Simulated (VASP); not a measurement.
A 63-atom supercell of Si (diamond) holds C on the Si site with a neighbouring Si vacancy in charge state +1. It is relaxed twice with PBE, with the total moment held at 1 and at 3 μB. All values below come from HSE06 screened hybrid, VASP's PBE PAW potentials (set 64) (plane waves; VASP). Settings: PREC = Normal, LREAL = Auto, ISYM = 0, NELECT = 251.0, EDIFF = 1E-5, 400 eV cut-off, 1×1×1 Γ-centred mesh, Gaussian smearing of 0.050 eV, potentials Si C.

The cell is charged, with a uniform compensating background. The supercell is sampled at Γ alone, which is coarse: total energies, pressure and levels can be off, energies of defects by several tenths of an eV.

Which spin state lies lower, and by how much?

The state with 1 μB lies lower, by 0.84 eV.

The cell is a supercell with a defect, built from Si (diamond). The cell's shape and the atoms' positions come from PBE relaxations; the HSE06 energies are single points at these geometries.
